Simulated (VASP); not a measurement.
Here is the system:

```yaml
crystal:
  lattice:
    - [0.00000, 2.20530, 2.20530]
    - [2.20530, 0.00000, 2.20530]
    - [2.20530, 2.20530, 0.00000]
  atoms:
    - { symbol: Nb, position: [0.00000, 0.00000, 0.00000] }
    - { symbol: N, position: [0.50000, 0.50000, 0.50000] }
```

Computed with r2SCAN meta-GGA, VASP's PBE PAW potentials (set 64) (plane waves; VASP). Run with 520 eV cut-off, 16×16×16 Γ-centred mesh, tetrahedra with Blöchl corrections, potentials Nb_sv N.

Task: Give the energies of bands 6 to 12 at the high-symmetry points, in eV from the Fermi level.

Result: 
| band | Γ | X | U | L | W |
|---|---|---|---|---|---|
| 6 | -3.61 | -6.07 | -7.09 | -9.45 | -6.99 |
| 7 | -3.61 | -5.07 | -6.29 | -7.37 | -6.30 |
| 8 | -3.61 | -4.29 | -5.93 | -7.37 | -6.30 |
| 9 | -2.03 | -4.29 | -1.94 | 1.48 | -0.11 |
| 10 | -2.03 | 1.69 | 1.98 | 1.48 | -0.11 |
| 11 | -2.03 | 2.76 | 2.19 | 2.04 | 2.77 |
| 12 | -0.06 | 2.76 | 4.17 | 4.89 | 3.52 |

It has no gap at this level: it comes out as a metal or semimetal.

The compound is NbN in the rock salt structure, the cubic δ form, which competes with hexagonal ones. It was relaxed first. VASP warned that the highest band is occupied, so more bands are needed.
